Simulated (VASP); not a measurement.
Method: LDA (Ceperley-Alder, Perdew-Zunger), VASP's LDA PAW potentials (set 64) (plane waves; VASP).

VASP ran on this input.

**POSCAR**
```
LiC
1
   -1.7515309124     2.3698010018     2.5951355517
    1.7515309124    -2.3698010018     2.5951355517
    1.7515309124     2.3698010018    -2.5951355517
Li C
2 2
Direct
  0.7390656121   0.2390656121   0.5000000000
  0.2609343879   0.7609343879   0.5000000000
  0.8681251592   0.0000000000   0.8681251592
  0.1318748408   0.0000000000   0.1318748408
```

**INCAR**
```
SYSTEM = LiC
PREC = Accurate
ENCUT = 520
EDIFF = 1E-8
NELM = 100
ALGO = Normal
LREAL = .FALSE.
LASPH = .TRUE.
ISMEAR = 0
SIGMA = 0.01
LWAVE = .FALSE.
LCHARG = .FALSE.
IBRION = 8
NSW = 1
LEPSILON = .TRUE.
```

File KPOINTS:
```
Automatic mesh
0
Gamma
8 8 8
0 0 0
```

POTCAR, in this order: Li_sv C (LDA.64 set). Program: vasp_std.

What VASP printed:

### OUTCAR
```
 ion  position               nearest neighbor table
   1  0.739  0.239  0.500-   3 2.14   4 2.14   4 2.30   4 2.30   3 2.30   3 2.30   2 2.48
   2  0.261  0.761  0.500-   3 2.14   4 2.14   3 2.30   4 2.30   4 2.30   3 2.30   1 2.48
   3  0.868  0.000  0.868-   4 1.25   1 2.14   2 2.14   2 2.30   1 2.30   1 2.30   2 2.30
   4  0.132  0.000  0.132-   3 1.25   2 2.14   1 2.14   2 2.30   1 2.30   2 2.30   1 2.30
  LATTYP: Found a body centered orthorhombic cell.
 ALAT       =     3.5030618248
 B/A-ratio  =     1.3529883972
 C/A-ratio  =     1.4816384532
 Subroutine PRICEL returns:
 Original cell was already a primitive cell.
 Subroutine GETGRP returns: Found  8 space group operations
The static configuration has the point symmetry D_2h.
The dynamic configuration has the point symmetry D_2h.
 Subroutine INISYM returns: Found  8 space group operations
 Subroutine IBZKPT returns following result:
 Found     95 irreducible k-points:

 Following reciprocal coordinates:
            Coordinates               Weight
  0.000000  0.000000  0.000000      1.000000
  0.125000  0.000000 -0.000000      4.000000
  0.250000  0.000000 -0.000000      4.000000
  0.375000  0.000000 -0.000000      4.000000
  0.500000  0.000000 -0.000000      2.000000
...
```

### OUTCAR
```


 HEAD OF MICROSCOPIC STATIC DIELECTRIC TENSOR (INDEPENDENT PARTICLE, excluding Hartree and local field effects)
 ------------------------------------------------------
           3.466888    -0.000000     0.000000
           0.000000     5.164572     0.000000
           0.000000     0.000000     3.792615
 ------------------------------------------------------

 MACROSCOPIC STATIC DIELECTRIC TENSOR (including local field effects in DFT)
 ------------------------------------------------------
           3.143229     0.000000     0.000000
           0.000000     4.008795     0.000000
           0.000000     0.000000     3.449528
 ------------------------------------------------------

 PIEZOELECTRIC TENSOR (including local field effects)  for field in x, y, z        (e  Angst)
          XX          YY          ZZ          XY          YZ          ZX
  --------------------------------------------------------------------------------
  x     0.00000     0.00000     0.00000     0.00000     0.00000     0.00000
  y     0.00000     0.00000     0.00000     0.00000     0.00000     0.00000
  z     0.00000     0.00000     0.00000     0.00000     0.00000     0.00000

 PIEZOELECTRIC TENSOR (including local field effects)  for field in x, y, z        (C/m^2)
          XX          YY          ZZ          XY          YZ          ZX
  --------------------------------------------------------------------------------
  x     0.00000     0.00000     0.00000     0.00000     0.00000     0.00000
  y     0.00000     0.00000     0.00000     0.00000     0.00000     0.00000
  z     0.00000     0.00000     0.00000     0.00000     0.00000     0.00000

 BORN EFFECTIVE CHARGES (including local field effects) (in |e|, cummulative output)
 ---------------------------------------------------------------------------------
 ion    1
    1     0.93521     0.00000     0.00000
    2     0.00000     0.85797     0.00000
    3     0.00000     0.00000     0.91961
 ion    2
    1     0.93521     0.00000     0.00000
    2     0.00000     0.85797     0.00000
    3     0.00000     0.00000     0.91961
 ion    3
    1    -0.93521     0.00000     0.00000
    2     0.00000    -0.85797     0.00000
    3     0.00000     0.00000    -0.91961
 ion    4
    1    -0.93521     0.00000     0.00000
    2     0.00000    -0.85797     0.00000
    3     0.00000     0.00000    -0.91961

   1 f  =   57.389137 THz   360.586580 2PiTHz 1914.295541 cm-1   237.342291 meV

   2 f  =   14.790998 THz    92.934583 2PiTHz  493.374597 cm-1    61.170626 meV

   3 f  =   13.875747 THz    87.183888 2PiTHz  462.845089 cm-1    57.385451 meV

   4 f  =   13.293522 THz    83.525662 2PiTHz  443.424164 cm-1    54.977565 meV

   5 f  =   12.089855 THz    75.962797 2PiTHz  403.274144 cm-1    49.999599 meV

   6 f  =   12.070931 THz    75.843897 2PiTHz  402.642921 cm-1    49.921337 meV

   7 f  =   10.967110 THz    68.908386 2PiTHz  365.823419 cm-1    45.356303 meV

   8 f  =   10.066460 THz    63.249432 2PiTHz  335.780952 cm-1    41.631513 meV

   9 f  =    9.065074 THz    56.957539 2PiTHz  302.378318 cm-1    37.490116 meV

  10 f/i=    0.002853 THz     0.017923 2PiTHz    0.095153 cm-1     0.011797 meV

  11 f/i=    0.050604 THz     0.317957 2PiTHz    1.687980 cm-1     0.209283 meV

  12 f/i=    0.055869 THz     0.351034 2PiTHz    1.863582 cm-1     0.231055 meV

 MACROSCOPIC STATIC DIELECTRIC TENSOR IONIC CONTRIBUTION
 ------------------------------------------------------
           2.789977    -0.000000     0.000000
          -0.000000     1.776905    -0.000000
           0.000000    -0.000000     2.683506
 ------------------------------------------------------

 ELASTIC MODULI CONTR FROM IONIC RELAXATION (kBar)
 Direction    XX          YY          ZZ          XY          YZ          ZX
 --------------------------------------------------------------------------------
 XX         -33.1141     93.3354     18.0447     -0.0000      0.0000     -0.0000
 YY          93.3354  -3925.0505     40.0118     -0.0000     -0.0000      0.0000
 ZZ          18.0447     40.0118    -12.0880      0.0000      0.0000      0.0000
 XY          -0.0000     -0.0000      0.0000     -2.4094      0.0000     -0.0000
 YZ           0.0000     -0.0000      0.0000      0.0000   -177.0231      0.0000
 ZX          -0.0000      0.0000      0.0000     -0.0000      0.0000    -95.9364
 --------------------------------------------------------------------------------

 PIEZOELECTRIC TENSOR IONIC CONTR  for field in x, y, z        (C/m^2)
          XX          YY          ZZ          XY          YZ          ZX
  --------------------------------------------------------------------------------
  x    -0.00000     0.00000     0.00000    -0.00000     0.00000     0.00000
  y    -0.00000     0.00000     0.00000     0.00000    -0.00000    -0.00000
  z    -0.00000     0.00000     0.00000    -0.00000     0.00000    -0.00000
```
(Selected blocks of OUTCAR.)

The structure comes from a computed database's LiC entry (Immm); how it stands against other phases isn't given here. It was relaxed first, which changed the volume by -6 %.
